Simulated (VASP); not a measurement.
OSZICAR of a VASP run on GaSe (space group R3m):

OSZICAR:
```
       N       E                     dE             d eps       ncg     rms          rms(c)
DAV:   1     0.249839734899E+03    0.24984E+03   -0.15994E+04  3011   0.195E+03
DAV:   2     0.117079073094E+02   -0.23813E+03   -0.23449E+03  3382   0.432E+02
DAV:   3    -0.161069720801E+02   -0.27815E+02   -0.27697E+02  3704   0.125E+02
DAV:   4    -0.169099300180E+02   -0.80296E+00   -0.80229E+00  3657   0.242E+01
DAV:   5    -0.169249260194E+02   -0.14996E-01   -0.14985E-01  3747   0.287E+00    0.527E+00
DAV:   6    -0.166769515088E+02    0.24797E+00   -0.45098E-01  4340   0.144E+01    0.320E+00
DAV:   7    -0.166200743054E+02    0.56877E-01   -0.25215E-01  3643   0.399E+00    0.642E-01
DAV:   8    -0.166207236242E+02   -0.64932E-03   -0.33123E-02  3715   0.224E+00    0.298E-01
DAV:   9    -0.166209395120E+02   -0.21589E-03   -0.30174E-03  3550   0.592E-01    0.725E-02
DAV:  10    -0.166209164330E+02    0.23079E-04   -0.69679E-04  3724   0.214E-01    0.299E-02
DAV:  11    -0.166209663717E+02   -0.49939E-04   -0.11788E-04  3675   0.137E-01    0.173E-02
DAV:  12    -0.166209745980E+02   -0.82263E-05   -0.15145E-05  3592   0.124E-01    0.116E-02
DAV:  13    -0.166209761858E+02   -0.15877E-05   -0.38148E-06  3736   0.497E-02    0.389E-03
DAV:  14    -0.166209764749E+02   -0.28910E-06   -0.15774E-06  3826   0.198E-02    0.687E-04
DAV:  15    -0.166209765403E+02   -0.65474E-07   -0.29180E-07  2965   0.172E-02
   1 F= -.16620977E+02 E0= -.16620977E+02  d E =0.000000E+00
```

Problem. Which electronic solver shows in the log?

Solution. It is blocked Davidson (ALGO = Normal, or the opening steps of other solvers). The INCAR had ALGO = Normal.

Problem. Can the final energy be trusted as converged?

Solution. The run converged. It stopped with EDIFF = 1E-7, NELM = 100 (PBEsol GGA, plane waves, VASP's PBE PAW potentials (set 64)). Without a dispersion term in the relaxation, distances and binding between the weakly bound layers, chains or molecules are unreliable, and so is what depends on them.

The structure comes from a computed database's GaSe entry (R3m); how it stands against other phases isn't given here. It was relaxed first, which changed the volume by -8 %.
